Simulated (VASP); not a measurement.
# A VASP study of CaHf (RPBE): structure first, properties next, part 3 of 5

What structure does CaHf take at this level, and what are its properties? The cell is invented: it takes the structure of COD entry 1522699, ZrHg (space group 123 there), with all of its atoms replaced by other elements, volume scaled by an estimate. It may not be a known or stable phase.

VASP 6.6.1, plane waves and PAW; the level of theory is named at each step.

So far. Step 3 (Second relaxation): It ends with forces that vanish by symmetry and a pressure of -0.01 GPa. The volume moved by only 0.01 %, so the volume is settled. Step 4 (Single point with fields (RPBE)): In this run the pressure is -0.04 GPa, small enough to go on.

### Step 5. Bands along the symmetry lines (RPBE)

Level of this step: RPBE; plane waves and PAW (Hf_pv, Ca_sv); invented cell (VASP).

Levels along the symmetry lines show where the bands peak and cross; KPOINTS_OPT computes them in the converged potential.

The input, INCAR:

```
SYSTEM = CaHf
PREC = Accurate
ENCUT = 400
EDIFF = 1E-06
NELM = 100
ISMEAR = 1
SIGMA = 0.2
LREAL = .FALSE.
ALGO = Normal
GGA = RP
LORBIT = 11
LWAVE = .FALSE.
LCHARG = .FALSE.
```

The input, POSCAR:

```
CaHf
1.0
    3.2929099165      0.0000000000      0.0000000000
    0.0000000000      3.2929099165      0.0000000000
    0.0000000000      0.0000000000      5.3264748179
Hf Ca
1 1
Direct
    0.5000000000      0.5000000000      0.5000000000
    0.0000000000      0.0000000000      0.0000000000
```

The input, KPOINTS:

```
Automatic mesh
0
Gamma
8 8 5
0 0 0
```

The input, KPOINTS_OPT:

```
Line mode
16
Line-mode
Reciprocal
  0.00000000   0.00000000   0.00000000 GAMMA
  0.00000000   0.50000000   0.00000000 X

  0.00000000   0.50000000   0.00000000 X
  0.50000000   0.50000000   0.00000000 M

  0.50000000   0.50000000   0.00000000 M
  0.00000000   0.00000000   0.00000000 GAMMA

  0.00000000   0.00000000   0.00000000 GAMMA
  0.00000000   0.00000000   0.50000000 Z

  0.00000000   0.00000000   0.50000000 Z
  0.00000000   0.50000000   0.50000000 R

  0.00000000   0.50000000   0.50000000 R
  0.50000000   0.50000000   0.50000000 A

  0.50000000   0.50000000   0.50000000 A
  0.00000000   0.00000000   0.50000000 Z

  0.00000000   0.50000000   0.00000000 X
  0.00000000   0.50000000   0.50000000 R

  0.50000000   0.50000000   0.00000000 M
  0.50000000   0.50000000   0.50000000 A
```

The projector-augmented-wave data sets are Hf_pv and Ca_sv (PBE family, release 64).

Started as:

```console
$ mpirun -np 1 vasp_std
```

The program printed:

```text
[... set-up lines as in an earlier step ...]
 entering main loop
       N       E                     dE             d eps       ncg     rms          rms(c)
[... 13 cycles as in an earlier step ...]
   1 F= -.10052995E+02 E0= -.10052105E+02  d E =-.267148E-02
 Start KPOINTS_OPT (optional k-point list driver)
k-point batch [1-45\144]
       N       E                     dE             ncg
DAV:   1    -0.104531693661E+05   -0.31696E+05     1268
DAV:   2    -0.151470124018E+05   -0.46938E+04     1488
DAV:   3    -0.153106252068E+05   -0.16361E+03     2106
DAV:   4    -0.153149678650E+05   -0.43427E+01     1782
DAV:   5    -0.153150748025E+05   -0.10694E+00     2022
DAV:   6    -0.153150763365E+05   -0.15340E-02     1802
DAV:   7    -0.153150763702E+05   -0.33770E-04     2010
DAV:   8    -0.153150763709E+05   -0.63117E-06     1294
[...]
k-point batch [136-144\144]
       N       E                     dE             ncg
DAV:   1     0.177824523531E+05   -0.87780E+04      252
DAV:   2     0.169078735768E+05   -0.87458E+03      318
DAV:   3     0.168813971640E+05   -0.26476E+02      386
DAV:   4     0.168806706995E+05   -0.72646E+00      370
DAV:   5     0.168806560213E+05   -0.14678E-01      380
DAV:   6     0.168806558427E+05   -0.17863E-03      378
DAV:   7     0.168806558376E+05   -0.50961E-05      330
DAV:   8     0.168806558375E+05   -0.11033E-06      204
```

Wall time 81 s (1 MPI rank of AMD EPYC 7R43, shared host); peak memory 0.14 GiB.

OUTCAR, selected parts (step 5):

```text
   NELECT =      20.0000    total number of electrons

 E-fermi :   3.3724

[... 20 parts as in an earlier step ...]

[... 2 further parts left out ...]
```

Spin-orbit coupling is off here; with elements this heavy it splits and shifts levels by tenths of an eV or more.

Electronic bands along the path, in eV, zero at the Fermi level; # counts the bands kept:

```csv
point,#1,#2,#3,#4,#5
Γ,-5.50,-1.78,-0.72,0.83,2.22
0.53 of the way,-4.26,-0.85,-0.22,0.02,1.46
X,-2.43,-1.07,-0.49,0.11,0.83
0.53 of the way,-1.55,-1.30,-0.52,-0.03,0.88
M,-1.71,-1.32,-0.57,-0.57,2.52
0.53 of the way,-3.63,-0.56,-0.10,0.38,0.78
Γ,-5.50,-1.78,-0.72,0.83,2.22
0.47 of the way,-5.17,-2.14,-0.64,0.57,2.02
Z,-4.54,-2.92,-0.52,0.57,1.77
0.53 of the way,-3.48,-2.18,0.02,0.60,0.74
R,-2.48,-1.69,0.27,0.49,0.71
0.47 of the way,-1.31,-1.04,-0.56,0.08,1.38
A,-1.31,-0.07,0.00,0.00,1.25
0.47 of the way,-2.34,-1.48,0.47,0.62,0.70
Z,-4.54,-2.92,-0.52,0.57,1.77
jump to X,-2.43,-1.07,-0.49,0.11,0.83
0.47 of the way,-2.45,-1.43,-0.07,0.18,0.89
R,-2.48,-1.69,0.27,0.49,0.71
jump to M,-1.71,-1.32,-0.57,-0.57,2.52
0.53 of the way,-1.51,-0.82,-0.32,-0.32,1.83
A,-1.31,-0.07,0.00,0.00,1.25
```

Of the projections kept (Hf, Ca), the largest for each band there; the rest of the weight can lie on other orbitals:

```csv
point,#1,#2,#3,#4,#5
Γ,Hf 0.83,Hf 0.74,Hf 0.93,Hf 0.79,Ca 0.86
X,Hf 0.90,Hf 0.65,Hf 0.94,Hf 0.96,Ca 0.68
M,Hf 0.90,Hf 0.53,Hf 0.76,Hf 0.76,Hf 0.83
Γ,Hf 0.83,Hf 0.74,Hf 0.93,Hf 0.79,Ca 0.86
Z,Hf 0.92,Ca 0.54,Hf 1.00,Hf 0.98,Ca 1.00
R,Hf 0.83,Hf 0.76,Hf 0.90,Hf 0.59,Hf 0.90
```

The electronic bands as a text plot (rows in eV):

```
    2.4 |**          **      ***                             *
    2.0 |           *  *        **                            *
    1.7 |  *            *   *     ***                  **      *
    1.4 |   *                               *         *         *
    1.0 |    **    *     * *         *     * * **   **    **
    0.7 |**    ** *       *  **************        *******  *
    0.4 |  *     *       ** *           ****  *  *****     **
    0.0 |   * *** *       **          **  * ** ****      ***    *
   -0.3 |  ****    **  ***  *       **     *  * *     ** *    ***
   -0.7 |**  * ********* *** *******        **   **     *    * *
   -1.0 |   * ****      *                   **           *    *
   -1.3 |  *      ******    *              ** ******      *  * **
   -1.7 |**       * ****     ***        ***         *      ****
   -2.0 |        *      *       *      *   *       * *
   -2.3 |      **                *   **  **           *  ****
   -2.7 |     *          *          *   *           *  *
   -3.0 |                         **   *                *
   -3.3 |                             *              *
   -3.7 |    *            *
   -4.0 |                  *         *                *
   -4.3 |   *                       *                  *
   -4.7 |  *                      **                    *
   -5.0 |                   *    *
   -5.3 |**                  ****
         Γ     X     M         Γ   Z     R     A        Z|X R|M A
```

There is no gap at this level.

### Step 6. Total and projected DOS (RPBE)

Here the states are counted by energy and projected on the atoms. The mesh is finer than in the run before.

Edit INCAR of step 5 so:

```diff
@@ -5,3 +5,3 @@
 NELM = 100
-ISMEAR = 1
+ISMEAR = -5
 SIGMA = 0.2
@@ -13 +13,2 @@
 LCHARG = .FALSE.
+NEDOS = 2001
```

POSCAR is that of step 5.

The input, KPOINTS:

```
Automatic mesh
0
Gamma
12 12 8
0 0 0
```

Started as:

```console
$ mpirun -np 1 vasp_std
```

The program printed:

```text
[... set-up lines as in an earlier step ...]
 entering main loop
       N       E                     dE             d eps       ncg     rms          rms(c)
DAV:   1     0.953943350518E+02    0.95394E+02   -0.95237E+03  3928   0.111E+03
DAV:   2    -0.724233475066E+01   -0.10264E+03   -0.10170E+03  4478   0.290E+02
DAV:   3    -0.109508918556E+02   -0.37086E+01   -0.35948E+01  6534   0.425E+01
DAV:   4    -0.110517227659E+02   -0.10083E+00   -0.10079E+00  5360   0.649E+00
DAV:   5    -0.110542419962E+02   -0.25192E-02   -0.25267E-02  6138   0.843E-01    0.287E+01
DAV:   6    -0.102212539530E+02    0.83299E+00   -0.86476E+00  4948   0.101E+01    0.207E+01
DAV:   7    -0.100715403201E+02    0.14971E+00   -0.14850E+00  4924   0.489E+00    0.792E+00
DAV:   8    -0.100602661943E+02    0.11274E-01   -0.11816E-01  5566   0.204E+00    0.119E+00
DAV:   9    -0.100545731012E+02    0.56931E-02   -0.35622E-02  5280   0.778E-01    0.556E-01
DAV:  10    -0.100542358665E+02    0.33723E-03   -0.48520E-03  5108   0.291E-01    0.730E-02
DAV:  11    -0.100542460460E+02   -0.10179E-04   -0.16074E-04  5394   0.865E-02    0.379E-02
DAV:  12    -0.100542397898E+02    0.62562E-05   -0.13362E-05  5504   0.295E-02    0.746E-03
DAV:  13    -0.100542378969E+02    0.18929E-05   -0.79412E-07  3618   0.558E-03    0.427E-03
DAV:  14    -0.100542382798E+02   -0.38286E-06   -0.17932E-07  2932   0.288E-03
   1 F= -.10054238E+02 E0= -.10054238E+02  d E =0.000000E+00
 -----------------------------------------------------------------------------
|                                                                             |
|           W    W    AA    RRRRR   N    N  II  N    N   GGGG   !!!           |
|           W    W   A  A   R    R  NN   N  II  NN   N  G    G  !!!           |
|           W    W  A    A  R    R  N N  N  II  N N  N  G       !!!           |
|           W WW W  AAAAAA  RRRRR   N  N N  II  N  N N  G  GGG   !            |
|           WW  WW  A    A  R   R   N   NN  II  N   NN  G    G                |
|           W    W  A    A  R    R  N    N  II  N    N   GGGG   !!!           |
|                                                                             |
|     Tetrahedron method does not include variations of the Fermi             |
|     occupations, so forces and stress will be inaccurate. We suggest        |
|     using a different smearing scheme ISMEAR = 1 or 2 for metals in         |
|     relaxations.                                                            |
|                                                                             |
 -----------------------------------------------------------------------------
```

It took 83 s on 1 MPI rank; peak memory 0.19 GiB.

OUTCAR, selected parts (step 6):

```text
   k-points           NKPTS =    140   k-points in BZ     NKDIM =    140   number of bands    NBANDS=     14

   NELECT =      20.0000    total number of electrons

 E-fermi :   3.3891

 k-point     1 :       0.0000    0.0000    0.0000
  band No.  band energies     occupation
    ...
      6     -18.2935      2.00000
      7     -18.2935      2.00000
      8      -2.1243      2.00000
      9       1.5901      2.00000
     10       2.6598      2.00000
     11       4.2000      0.00000
     12       5.5887      0.00000
     13       5.7983      0.00000
     14       5.7983      0.00000

  Total       -0.0299442     -0.0299442     -0.0073794      0.0000000      0.0000000     -0.0000000
  in kB       -0.8306596     -0.8306596     -0.2047081      0.0000000      0.0000000     -0.0000000
  external PRESSURE =      -0.6220091 kB  Pullay stress =       0.0000000 kB

  FREE ENERGIE OF THE ION-ELECTRON SYSTEM (eV)
  ---------------------------------------------------
  free  energy   TOTEN  =       -10.0542382798 eV

  energy  without entropy=      -10.0542382798  energy(sigma->0) =      -10.05423828

[... 7 parts as in an earlier step ...]

[... 10 further parts left out ...]
```

The DOS at the Fermi level is high for the number of transition-metal atoms. It is one value on this mesh and may be a narrow spike; if it stands, a magnetic instability is possible, which a run without spin can't show. With tetrahedra the forces and stress of a metal are not exact derivatives of the energy.

Numbers from this step:

```
SCF cycles             : 14
irreducible k-points   : 140
Fermi energy           : 3.389 eV
pressure               : -0.06220 GPa
DOS at the Fermi level : 3.686 states/eV/cell
```

The density of states has structure finer than the step of the table below, so its rows give means over 0.5 eV, whole bins alone (the curve runs from -12.0 to 1.45 eV). Peaks (eV: height): total -0.50: 4.36, 0.12: 5.50, 0.85: 5.73; Hf d -0.50: 1.77, 0.12: 1.90, 0.85: 2.01; Ca d -0.50: 0.298, 0.12: 0.324, 0.85: 0.753; Hf p 0.12: 0.498, 0.85: 0.383.

States under -12.0 eV and over 1.4 eV are left out. Table of density of states by energy, zero at the Fermi level; means over each step; values in states/eV/cell:

```csv
energy (eV),total,Hf d,Ca d,Hf p
-6.0,0,0,0,0
-5.5,0.0346,8.0e-5,2.7e-5,2.0e-4
-5.0,0.198,7.5e-4,1.9e-4,0.00284
-4.5,0.350,0.00312,8.5e-4,0.00831
-4.0,0.408,0.00580,0.00237,0.0149
-3.5,0.460,0.0118,0.00506,0.0214
-3.0,0.558,0.0258,0.0107,0.0285
-2.5,0.913,0.0680,0.0258,0.0483
-2.0,0.961,0.107,0.0323,0.0626
-1.5,1.71,0.402,0.0687,0.0793
-1.0,1.81,0.458,0.104,0.0986
-0.5,2.67,1.02,0.167,0.121
0.0,4.05,1.43,0.245,0.336
0.5,2.13,0.770,0.151,0.142
1.0,2.65,0.910,0.365,0.179
```

The finer mesh and the other smearing move the Fermi level by +0.02 eV from the 8×8×5 run, a small shift, which tests the Fermi level alone. Of the states within 0.3 eV of the Fermi level, the largest shares in the PAW spheres are Hf d 35 %, Hf p 8 % and Ca d 6 %. The rest lies in smaller channels or between the spheres.

### Step 7. Volume scan with RPBE, volume scale 0.94

An equation of state needs energies on both sides of the minimum, all on one mesh and cutoff.

Edit INCAR of step 6 so:

```diff
@@ -5,3 +5,3 @@
 NELM = 100
-ISMEAR = -5
+ISMEAR = 1
 SIGMA = 0.2
@@ -13,2 +13,2 @@
 LCHARG = .FALSE.
-NEDOS = 2001
+ISIF = 2
```

The input, POSCAR:

```
CaHf
1.0
    3.2256888115      0.0000000000      0.0000000000
    0.0000000000      3.2256888115      0.0000000000
    0.0000000000      0.0000000000      5.2177407400
Hf Ca
1 1
Direct
    0.5000000000      0.5000000000      0.5000000000
    0.0000000000      0.0000000000      0.0000000000
```

The input, KPOINTS:

```
Automatic mesh
0
Gamma
8 8 5
0 0 0
```

Started as:

```console
$ mpirun -np 1 vasp_std
```

The program printed:

```text
[... set-up lines as in an earlier step ...]
 entering main loop
       N       E                     dE             d eps       ncg     rms          rms(c)
DAV:   1     0.977969419235E+02    0.97797E+02   -0.96523E+03  1268   0.113E+03
DAV:   2    -0.727593428719E+01   -0.10507E+03   -0.10410E+03  1476   0.296E+02
DAV:   3    -0.108910908077E+02   -0.36152E+01   -0.34931E+01  2126   0.427E+01
DAV:   4    -0.109745591603E+02   -0.83468E-01   -0.83304E-01  1584   0.615E+00
DAV:   5    -0.109774480731E+02   -0.28889E-02   -0.28886E-02  2058   0.841E-01    0.293E+01
DAV:   6    -0.101694866515E+02    0.80796E+00   -0.81108E+00  1602   0.101E+01    0.207E+01
DAV:   7    -0.100446462001E+02    0.12484E+00   -0.14021E+00  1572   0.495E+00    0.794E+00
DAV:   8    -0.100268392476E+02    0.17807E-01   -0.14240E-01  1700   0.206E+00    0.112E+00
DAV:   9    -0.100221862670E+02    0.46530E-02   -0.25562E-02  1660   0.753E-01    0.665E-01
DAV:  10    -0.100219978450E+02    0.18842E-03   -0.29949E-03  1694   0.254E-01    0.127E-01
DAV:  11    -0.100219981350E+02   -0.29007E-06   -0.13115E-04  1666   0.775E-02    0.373E-02
DAV:  12    -0.100220051284E+02   -0.69933E-05   -0.10222E-05  1878   0.267E-02    0.113E-02
DAV:  13    -0.100220047961E+02    0.33222E-06   -0.52860E-07  1140   0.365E-03
   1 F= -.10022005E+02 E0= -.10021168E+02  d E =-.250894E-02
```

Wall time 27 s (1 MPI rank); peak memory 0.13 GiB.

OUTCAR, selected parts (step 7):

```text
   ENCUT  =  400.0 eV  29.40 Ry    5.42 a.u.   5.26  5.26  8.51*2*pi/ulx,y,z

   NELECT =      20.0000    total number of electrons

 E-fermi :   3.7150

 k-point     1 :       0.0000    0.0000    0.0000
  band No.  band energies     occupation
    ...
      6     -17.7750      2.00000
      7     -17.7750      2.00000
      8      -1.9339      2.00000
      9       1.8217      2.00000
     10       2.8948      2.00000
     11       4.7139     -0.00000
     12       5.9722     -0.00000
     13       6.2572     -0.00000
     14       6.2572     -0.00000

  Total        0.9724451      0.9724451      0.9987984      0.0000000      0.0000000      0.0000000
  in kB       28.6977768     28.6977768     29.4754881      0.0000000      0.0000000      0.0000000
  external PRESSURE =      28.9570139 kB  Pullay stress =       0.0000000 kB

 POSITION                                       TOTAL-FORCE (eV/Angst)
 -----------------------------------------------------------------------------------
      1.61284      1.61284      2.60887         0.000000      0.000000      0.000000
      0.00000      0.00000      0.00000         0.000000      0.000000      0.000000
 -----------------------------------------------------------------------------------
    total drift:                                0.000000      0.000000     -0.000000

  FREE ENERGIE OF THE ION-ELECTRON SYSTEM (eV)
  ---------------------------------------------------
  free  energy   TOTEN  =       -10.0220047961 eV

  energy  without entropy=      -10.0194958561  energy(sigma->0) =      -10.02116848

[... 4 parts as in an earlier step ...]

[... 12 further parts left out ...]
```

The scan keeps the cell's shape and the fractional positions fixed.

This step gave:

```
SCF cycles              : 13
irreducible k-points    : 45
free energy (TOTEN)     : -10.02 eV
energy at zero smearing : -10.02 eV
Fermi energy            : 3.715 eV
pressure                : 2.896 GPa
```

The pressure here is 2.90 GPa.

### Step 8. Volume scan with RPBE, volume scale 0.96

INCAR is that of step 7.

The input, POSCAR:

```
CaHf
1.0
    3.2484056783      0.0000000000      0.0000000000
    0.0000000000      3.2484056783      0.0000000000
    0.0000000000      0.0000000000      5.2544866038
Hf Ca
1 1
Direct
    0.5000000000      0.5000000000      0.5000000000
    0.0000000000      0.0000000000      0.0000000000
```

KPOINTS is that of step 7.

Started as:

```console
$ mpirun -np 1 vasp_std
```

The program printed:

```text
[... set-up lines as in an earlier step ...]
 entering main loop
       N       E                     dE             d eps       ncg     rms          rms(c)
DAV:   1     0.100232093036E+03    0.10023E+03   -0.96109E+03  1260   0.112E+03
DAV:   2    -0.708221323588E+01   -0.10731E+03   -0.10612E+03  1464   0.299E+02
DAV:   3    -0.109184696840E+02   -0.38363E+01   -0.37352E+01  2130   0.440E+01
DAV:   4    -0.110073172102E+02   -0.88848E-01   -0.88808E-01  1654   0.625E+00
DAV:   5    -0.110098350109E+02   -0.25178E-02   -0.25175E-02  2006   0.819E-01    0.291E+01
DAV:   6    -0.101938570969E+02    0.81598E+00   -0.83040E+00  1610   0.101E+01    0.205E+01
DAV:   7    -0.100622379320E+02    0.13162E+00   -0.14423E+00  1604   0.494E+00    0.794E+00
DAV:   8    -0.100445952007E+02    0.17643E-01   -0.14548E-01  1782   0.208E+00    0.112E+00
DAV:   9    -0.100396985036E+02    0.48967E-02   -0.26710E-02  1652   0.747E-01    0.642E-01
DAV:  10    -0.100395073024E+02    0.19120E-03   -0.29865E-03  1686   0.252E-01    0.127E-01
DAV:  11    -0.100395077517E+02   -0.44923E-06   -0.13267E-04  1666   0.773E-02    0.340E-02
DAV:  12    -0.100395144697E+02   -0.67180E-05   -0.97732E-06  1872   0.265E-02    0.107E-02
DAV:  13    -0.100395142446E+02    0.22502E-06   -0.53580E-07  1134   0.359E-03
   1 F= -.10039514E+02 E0= -.10038671E+02  d E =-.252959E-02
```

Run time: 26 s. Hardware: 1 MPI rank; peak memory 0.13 GiB.

Parts of OUTCAR (step 8):

```text
   ENCUT  =  400.0 eV  29.40 Ry    5.42 a.u.   5.30  5.30  8.57*2*pi/ulx,y,z

   NELECT =      20.0000    total number of electrons

 E-fermi :   3.5964

 k-point     1 :       0.0000    0.0000    0.0000
  band No.  band energies     occupation
    ...
      6     -17.9503      2.00000
      7     -17.9503      2.00000
      8      -2.0021      2.00000
      9       1.7423      2.00000
     10       2.8121      2.00000
     11       4.5333     -0.00000
     12       5.8435     -0.00000
     13       6.0982     -0.00000
     14       6.0982     -0.00000

  Total        0.6253792      0.6253792      0.6500989      0.0000000      0.0000000     -0.0000000
  in kB       18.0710421     18.0710421     18.7853449      0.0000000      0.0000000     -0.0000000
  external PRESSURE =      18.3091431 kB  Pullay stress =       0.0000000 kB

 POSITION                                       TOTAL-FORCE (eV/Angst)
 -----------------------------------------------------------------------------------
      1.62420      1.62420      2.62724         0.000000      0.000000      0.000000
      0.00000      0.00000      0.00000         0.000000      0.000000      0.000000
 -----------------------------------------------------------------------------------
    total drift:                                0.000000      0.000000     -0.000000

  FREE ENERGIE OF THE ION-ELECTRON SYSTEM (eV)
  ---------------------------------------------------
  free  energy   TOTEN  =       -10.0395142446 eV

  energy  without entropy=      -10.0369846587  energy(sigma->0) =      -10.03867105

[... 4 parts as in an earlier step ...]

[... 12 further parts left out ...]
```

This step gave:

```
free energy (TOTEN)     : -10.04 eV
energy at zero smearing : -10.04 eV
Fermi energy            : 3.596 eV
pressure                : 1.831 GPa
```

The pressure falls from 2.90 to 1.83 GPa.

The run ends at a pressure of 1.83 GPa.

(Continued in part 4 of 5.)

[Lines on the potential files, build, host, timing and source positions are cut from VASP's logs without a mark.]

[Logs are printed without paths, hosts, clocks, repeated set-up lines and the standing remarks that a program may print on its own settings, such as how far it seeks lower states.]

[Hosts, paths, dates, database ids (printed as entryN), source tags and the programs' standing remarks are cut or masked in the printed files.]

[A measured line is paired with the nearest computed mode of its activity, which favours agreement.]

[In band tables of VASP the shares of atoms and orbitals are scaled to a sum of 1 inside the atoms' spheres.]
